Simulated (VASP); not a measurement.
# Zn2SeS (R-3m) in VASP: notebook

Aim: see how the results for Zn2SeS move with the level of theory and the settings. Levels: PBE, PBEsol. Tasks: single point.

Program: VASP 6.6.1. These are calculated values, not measurements. Logs are shortened: lines on timing, memory, paths and dates and some standing lists are left out, and cuts for length are marked.

## (1) The cell of the first run

The structure is trigonal, space group R-3m (No. 166). The conventional cell has a = 3.666 Å, b = 3.666 Å, c = 18.022 Å, α = 90.00°, β = 90.00°, γ = 120.00°. S (site symmetry -3m) has 6 Zn at 2.56 Å within 3.4 Å. Se (site symmetry -3m) has 6 Zn at 2.63 Å within 3.5 Å. Zn (site symmetry 3m) has 3 S at 2.56 Å and 3 Se at 2.63 Å within 3.4 Å.

## (2) Single point, PBE

Input file INCAR:

```
PREC = Accurate
ENCUT = 500
EDIFF = 1E-6
ISMEAR = -1
SIGMA = 0.02
LREAL = False
LASPH = True
NELM = 120
ALGO = Normal
ISIF = 2
LWAVE = False
LCHARG = False
GGA = PE
NBANDS = 26
GGA_COMPAT = False
```

Input file KPOINTS:

```
Automatic mesh
0
Gamma
  2 2 2
```

Input file POSCAR:

```
Zn2SeS
1.0
    1.8332407586      1.0584220455      6.0073609933
   -1.8332407586      1.0584220455      6.0073609933
    0.0000000000     -2.1168440910      6.0073609933
S Se Zn
1 1 2
Direct
    1.0000000000      0.0000000000      0.0000000000
    0.5000000000      0.5000000000      0.5000000000
    0.2536465888      0.2536465888      0.2536465888
    0.7463534112      0.7463534112      0.7463534112
```

Potentials or basis: VASP PAW PBE potentials, release 64 (S, Se, Zn).

Run with:

```
$ cat potpaw_PBE.64/S/POTCAR potpaw_PBE.64/Se/POTCAR potpaw_PBE.64/Zn/POTCAR > POTCAR
$ mpirun -np 1 vasp_std > vasp.out
```

OUTCAR:

```text
PREC = Accurate
   ENCUT = 500
   EDIFF = 1E-6
   ISMEAR = -1
   LREAL = False
   LASPH = True
   NELM = 120
   ISIF = 2
   GGA = PE

 ion  position               nearest neighbor table
   1  0.000  0.000  0.000-   4 2.56   4 2.56   3 2.56   3 2.56   4 2.56   3 2.56
   2  0.500  0.500  0.500-   3 2.63   3 2.63   4 2.63   4 2.63   3 2.63   4 2.63
   3  0.254  0.254  0.254-   1 2.56   1 2.56   1 2.56   2 2.63   2 2.63   2 2.63
   4  0.746  0.746  0.746-   1 2.56   1 2.56   1 2.56   2 2.63   2 2.63   2 2.63

  LATTYP: Found a trigonal (rhomboedric) cell.
 ALAT       =     6.3694124540
 COS(alpha) =     0.8343199340

  Lattice vectors:

 A1 = (   1.8332407586,   1.0584220455,   6.0073609933)
 A2 = (  -1.8332407586,   1.0584220455,   6.0073609933)
 A3 = (   0.0000000000,  -2.1168440910,   6.0073609933)

Analysis of symmetry for initial positions (statically):
=====================================================================
 Subroutine PRICEL returns:
 Original cell was already a primitive cell.

 Routine SETGRP: Setting up the symmetry group for a
 trigonal (rhombohedral) supercell.

 Subroutine GETGRP returns: Found 12 space group operations
 (whereof 12 operations were pure point group operations)
 out of a pool of 12 trial point group operations.

The static configuration has the point symmetry D_3d.

Analysis of symmetry for dynamics (positions and initial velocities):
=====================================================================
 Subroutine PRICEL returns:
 Original cell was already a primitive cell.

 Routine SETGRP: Setting up the symmetry group for a
 trigonal (rhombohedral) supercell.

 Subroutine GETGRP returns: Found 12 space group operations
 (whereof 12 operations were pure point group operations)
 out of a pool of 12 trial point group operations.

The dynamic configuration has the point symmetry D_3d.

 Subroutine INISYM returns: Found 12 space group operations
 (whereof 12 operations are pure point group operations),
 and found     1 'primitive' translations

----------------------------------------------------------------------------------------

                                     Primitive cell

  volume of cell :      69.9380

  direct lattice vectors                    reciprocal lattice vectors
     1.833240759  1.058422045  6.007360993     0.272741045  0.157467116  0.055487482
    -1.833240759  1.058422045  6.007360993    -0.272741045  0.157467116  0.055487482
[... 68 lines left out ...]
   EDIFF  = 0.1E-05   stopping-criterion for ELM
   LREAL  =      F    real-space projection
   EDIFFG = 0.1E-04   stopping-criterion for IOM
   NSW    =      0    number of steps for IOM
   IBRION =     -1    ionic relax: 0-MD 1-quasi-New 2-CG
   NFREE  =      0    steps in history (QN), initial steepest desc. (CG)
   ISIF   =      2    stress and relaxation
   ISYM   =      2    0-nonsym 1-usesym 2-fastsym
   POTIM  = 0.5000    time-step for ionic-motion
   TEBEG  =    0.0;   TEEND  =   0.0 temperature during run
   PSTRESS=    0.0 pullay stress
   NELECT =      36.0000    total number of electrons
   NUPDOWN=      -1.0000    fix difference up-down
   EMIN   =  10.00;   EMAX   =-10.00  energy-range for DOS
   EFERMI =   0.00;   METHOD = LEGACY
   ISMEAR =    -1;   SIGMA  =   0.02  broadening in eV -4-tet -1-fermi 0-gaus
   EFERMI_NEDOS =   21; number of points for ismear=-14 and -15
   IALGO  =     38    algorithm
   IMIX   =      4    mixing-type and parameters
     AMIX     =   0.40;   BMIX     =  1.00
     AMIX_MAG =   1.60;   BMIX_MAG =  1.00
  volume/ion in A,a.u.               =      17.48       117.99
  Fermi-wavevector in a.u.,A,eV,Ry     =   1.312012  2.479344 23.420743  1.721376
  Thomas-Fermi vector in A             =   2.442434
   LORBIT       =      0    0 simple, 1 ext, 2 COOP (PROOUT), +10 PAW based schemes
   GGA     = PE    functional components
   LHFCALC =     F    Hartree Fock is set to
   AEXX    =    0.0000 exact exchange contribution
   IVDW    =     0    specifies the selected vdW correction
   LEPSILON=     F    determine dielectric tensor
   LRPA    =     F    only Hartree local field effects (RPA)
 non-spin polarized calculation
  energy-cutoff  :      500.00
  volume of cell :       69.94
 maximum number of plane-waves:      1792
 NGX is ok and might be reduce to    48
   NGX = 23   NGY = 23   NGZ = 23

 number of electron      36.0000014 magnetization

 Free energy of the ion-electron system (eV)
  ---------------------------------------------------
  ext. energy  EPLUGINS =         0.00000000
  ---------------------------------------------------
  free energy    TOTEN  =        -9.47887334 eV

  energy without entropy =       -9.46137865  energy(sigma->0) =       -9.47012599

 E-fermi :   3.6325     XC(G=0): -10.6791

 val. band max:        3.6074218863   @ k =   0.5000   0.5000  -0.0000
 cond. band min:       3.6837893883   @ k =   0.0000   0.0000   0.0000
 fundamental gap:      0.0763675020
 Fermi energy:         3.6325387742

 k-point     1 :       0.0000    0.0000    0.0000
  band No.  band energies     occupation
      1     -10.3044      2.00000
      2      -8.6271      2.00000
      3      -3.5006      2.00000
      4      -3.0326      2.00000
      5      -3.0326      2.00000
      6      -2.7509      2.00000
[... 105 lines left out ...]
     25      10.8065      0.00000
     26      10.9909      0.00000

------------------------ aborting loop because EDIFF is reached ----------------------------------------

  FORCE on cell =-STRESS in cart. coord.  units (eV):
  Direction    XX          YY          ZZ          XY          YZ          ZX
  --------------------------------------------------------------------------------------
  -------------------------------------------------------------------------------------
  Total        4.1676665      4.1676665      1.6261191      0.0000000      0.0000000     -0.0000000
  in kB       95.4751118     95.4751118     37.2519978      0.0000000      0.0000000     -0.0000000
  external PRESSURE =      76.0674071 kB  Pullay stress =       0.0000000 kB

 VOLUME and BASIS-vectors are now :
 -----------------------------------------------------------------------------
  energy-cutoff  :      500.00
  volume of cell :       69.94
      direct lattice vectors                 reciprocal lattice vectors
     1.833240759  1.058422045  6.007360993     0.272741045  0.157467116  0.055487482
    -1.833240759  1.058422045  6.007360993    -0.272741045  0.157467116  0.055487482
     0.000000000 -2.116844091  6.007360993     0.000000000 -0.314934231  0.055487482

 POSITION                                       TOTAL-FORCE (eV/Angst)
 -----------------------------------------------------------------------------------
      0.00000      0.00000      0.00000        -0.000000     -0.000000      0.000000
      0.00000      0.00000      9.01104         0.000000     -0.000000      0.000000
      0.00000      0.00000      4.57124         0.000000     -0.000000      0.477677
      0.00000      0.00000     13.45084         0.000000      0.000000     -0.477677
 -----------------------------------------------------------------------------------
    total drift:                                0.000000     -0.000000      0.000000

  FREE ENERGIE OF THE ION-ELECTRON SYSTEM (eV)
  ---------------------------------------------------
  free  energy   TOTEN  =        -9.4788733386 eV

  energy  without entropy=       -9.4613786486  energy(sigma->0) =       -9.47012599
```

It took 25 s on 1 thread of Intel Xeon (Emerald Rapids), shared host; peak memory 0.32 GiB.

What came out:

```yaml
Free_energy: -9.4789 eV
Pressure: 7.6 GPa
Largest_force: 0.478 eV/Å
Band_gap_on_the_k_mesh: zero (bands 18 and 19 overlap by 0.08 eV)
```

Forces in eV/Å, atoms in the order of the input:
```
S    0.000  0.000  0.000
Se   0.000  0.000  0.000
Zn   0.000  0.000  0.478
Zn   0.000  0.000 -0.478
```

Levels at points of the mesh, in eV from the Fermi level:
```csv
k point,band 14,band 15,band 16,band 17,band 18,band 19,band 20,band 21,band 22,band 23
"(0.00, 0.00, 0.00)",-0.52,-0.52,-0.47,0.05,0.05,1.49,3.73,5.40,5.40,7.12
"(0.50, 0.00, 0.00)",-4.89,-2.54,-2.45,-1.53,-1.34,2.01,2.18,6.48,6.83,8.15
"(0.50, 0.50, 0.00)",-5.15,-2.46,-2.45,-0.56,-0.03,-0.03,3.70,5.25,5.38,5.41
"(0.50, 0.50, 0.50)",-3.70,-0.44,-0.44,-0.09,-0.09,3.77,3.92,6.86,6.86,7.03
```

Caveat: the k points lie up to 1.00 Å⁻¹ apart, too coarse for converged energies, forces and pressures; semilocal functionals underestimate gaps, and a narrow one can read as zero.

## (3) Single point, PBEsol

Input file INCAR:

```
SYSTEM = Zn2SeS
PREC = Accurate
ENCUT = 500
EDIFF = 1E-6
ISMEAR = -1
SIGMA = 0.02
LREAL = .False.
LASPH = .True.
NELM = 120
ALGO = Normal
ISIF = 2
LWAVE = .False.
LCHARG = .False.
GGA = PS
NBANDS = 26
GGA_COMPAT = .False.
```

Input file KPOINTS:

```
Automatic mesh
0
Gamma
  6 6 6
  0 0 0
```

POSCAR is that of step 2.

Potentials or basis: VASP PAW PBE potentials, release 64 (S, Se, Zn).

Run with:

```
$ cat potpaw_PBE.64/S/POTCAR potpaw_PBE.64/Se/POTCAR potpaw_PBE.64/Zn/POTCAR > POTCAR
$ mpirun -np 1 vasp_std > vasp.out
```

OUTCAR:

```text
SYSTEM = Zn2SeS
   PREC = Accurate
   ENCUT = 500
   EDIFF = 1E-6
   ISMEAR = -1
   LREAL = .False.
   LASPH = .True.
   NELM = 120
   ISIF = 2
   GGA = PS

 ion  position               nearest neighbor table
   1  0.000  0.000  0.000-   4 2.56   4 2.56   3 2.56   3 2.56   4 2.56   3 2.56
   2  0.500  0.500  0.500-   3 2.63   3 2.63   4 2.63   4 2.63   3 2.63   4 2.63
   3  0.254  0.254  0.254-   1 2.56   1 2.56   1 2.56   2 2.63   2 2.63   2 2.63
   4  0.746  0.746  0.746-   1 2.56   1 2.56   1 2.56   2 2.63   2 2.63   2 2.63

  LATTYP: Found a trigonal (rhomboedric) cell.
 ALAT       =     6.3694124540
 COS(alpha) =     0.8343199340

  Lattice vectors:

 A1 = (   1.8332407586,   1.0584220455,   6.0073609933)
 A2 = (  -1.8332407586,   1.0584220455,   6.0073609933)
 A3 = (   0.0000000000,  -2.1168440910,   6.0073609933)

Analysis of symmetry for initial positions (statically):
=====================================================================
 Subroutine PRICEL returns:
 Original cell was already a primitive cell.

 Routine SETGRP: Setting up the symmetry group for a
 trigonal (rhombohedral) supercell.
[... 170 lines left out ...]

 E-fermi :   3.7131     XC(G=0): -10.8917

 val. band max:        3.6848302685   @ k =   0.5000   0.3333   0.3333
 cond. band min:       3.7147578708   @ k =   0.5000   0.5000   0.3333
 fundamental gap:      0.0299276023
 Fermi energy:         3.7130966271

 k-point     1 :       0.0000    0.0000    0.0000
  band No.  band energies     occupation
      1     -10.4098      2.00000
      2      -8.8082      2.00000
      3      -3.7017      2.00000
      4      -3.1978      2.00000
      5      -3.1978      2.00000
      6      -2.8965      2.00000
[... 685 lines left out ...]
     25      13.1258      0.00000
     26      13.3095      0.00000

 [... further k-points ...]

------------------------ aborting loop because EDIFF is reached ----------------------------------------

  FORCE on cell =-STRESS in cart. coord.  units (eV):
  Direction    XX          YY          ZZ          XY          YZ          ZX
  --------------------------------------------------------------------------------------
  -------------------------------------------------------------------------------------
  Total       -0.9266163     -0.9266163     -0.6925833     -0.0000000      0.0000000      0.0000000
  in kB      -21.2274169    -21.2274169    -15.8660645     -0.0000000      0.0000000      0.0000000
  external PRESSURE =     -19.4402994 kB  Pullay stress =       0.0000000 kB

 VOLUME and BASIS-vectors are now :
 -----------------------------------------------------------------------------
  energy-cutoff  :      500.00
  volume of cell :       69.94
      direct lattice vectors                 reciprocal lattice vectors
     1.833240759  1.058422045  6.007360993     0.272741045  0.157467116  0.055487482
    -1.833240759  1.058422045  6.007360993    -0.272741045  0.157467116  0.055487482
     0.000000000 -2.116844091  6.007360993     0.000000000 -0.314934231  0.055487482

 POSITION                                       TOTAL-FORCE (eV/Angst)
 -----------------------------------------------------------------------------------
      0.00000      0.00000      0.00000         0.000000     -0.000000     -0.000000
      0.00000      0.00000      9.01104        -0.000000     -0.000000     -0.000000
      0.00000      0.00000      4.57124        -0.000000     -0.000000      0.078349
      0.00000      0.00000     13.45084        -0.000000      0.000000     -0.078349
 -----------------------------------------------------------------------------------
    total drift:                                0.000000     -0.000000      0.000000

  FREE ENERGIE OF THE ION-ELECTRON SYSTEM (eV)
  ---------------------------------------------------
  free  energy   TOTEN  =       -13.2453780927 eV

  energy  without entropy=      -13.2430401617  energy(sigma->0) =      -13.24420913
```

OSZICAR:

```text
N       E                     dE             d eps       ncg     rms          rms(c)
DAV:   1     0.220210996849E+03    0.22021E+03   -0.16565E+04  1664   0.166E+03
DAV:   2     0.612138876507E+01   -0.21409E+03   -0.20543E+03  1680   0.343E+02
DAV:   3    -0.136009192549E+02   -0.19722E+02   -0.19356E+02  2016   0.101E+02
DAV:   4    -0.140228924964E+02   -0.42197E+00   -0.42095E+00  1928   0.143E+01
DAV:   5    -0.140272654570E+02   -0.43730E-02   -0.43711E-02  1994   0.153E+00    0.820E+00
DAV:   6    -0.132703572586E+02    0.75691E+00   -0.17148E+00  2222   0.351E+01    0.644E+00
DAV:   7    -0.132522343695E+02    0.18123E-01   -0.70265E-01  1844   0.572E+00    0.276E+00
DAV:   8    -0.132461206794E+02    0.61137E-02   -0.14981E-02  2006   0.128E+00    0.640E-01
DAV:   9    -0.132453513091E+02    0.76937E-03   -0.44347E-03  2312   0.116E+00    0.163E-01
DAV:  10    -0.132453606328E+02   -0.93237E-05   -0.45032E-04  1982   0.229E-01    0.873E-02
DAV:  11    -0.132453761289E+02   -0.15496E-04   -0.56498E-05  1932   0.548E-02    0.206E-02
DAV:  12    -0.132453779174E+02   -0.17885E-05   -0.33761E-06  1896   0.253E-02    0.471E-03
DAV:  13    -0.132453780927E+02   -0.17535E-06   -0.66759E-07   926   0.863E-03
   1 F= -.13245378E+02 E0= -.13244209E+02  d E =-.233793E-02
```

Wall time 2.8 min (1 thread of Intel Xeon 8481C, shared host); peak memory 0.35 GiB.

Results:

```
Free energy            : -13.2454 eV
Pressure               : -1.9 GPa
Largest force          : 0.078 eV/Å
Band gap on the k mesh : zero (bands 18 and 19 overlap by 0.34 eV)
```

Forces on the atoms (eV/Å):
```
S    0.000  0.000  0.000
Se   0.000  0.000  0.000
Zn   0.000  0.000  0.078
Zn   0.000  0.000 -0.078
```

Stress tensor (GPa, compression positive):
```
-2.12  0.00  0.00
 0.00 -2.12  0.00
 0.00  0.00 -1.59
```

Levels at points of the mesh, in eV from the Fermi level:
| k point | band 14 | band 15 | band 16 | band 17 | band 18 | band 19 | band 20 | band 21 | band 22 | band 23 |
| --- | --- | --- | --- | --- | --- | --- | --- | --- | --- | --- |
| (0.00, 0.00, 0.00) | -0.90 | -0.90 | -0.70 | 0.04 | 0.04 | 1.12 | 3.38 | 5.07 | 5.07 | 6.84 |
| (0.50, 0.00, 0.00) | -5.18 | -2.90 | -2.63 | -1.96 | -1.36 | 1.77 | 1.80 | 6.23 | 6.44 | 7.81 |
| (0.50, 0.50, 0.00) | -5.42 | -2.72 | -2.71 | -0.88 | -0.24 | -0.19 | 3.31 | 4.85 | 5.08 | 5.12 |
| (0.50, 0.50, 0.50) | -4.05 | -0.87 | -0.87 | -0.07 | -0.07 | 3.30 | 3.71 | 6.44 | 6.44 | 6.68 |

Caveat: semilocal functionals underestimate gaps, and a narrow one can read as zero; the PAW data sets were made with another functional, which shifts forces and pressure a little.

The gap in the log of VASP goes by the Fermi energy; the results here count the filled bands.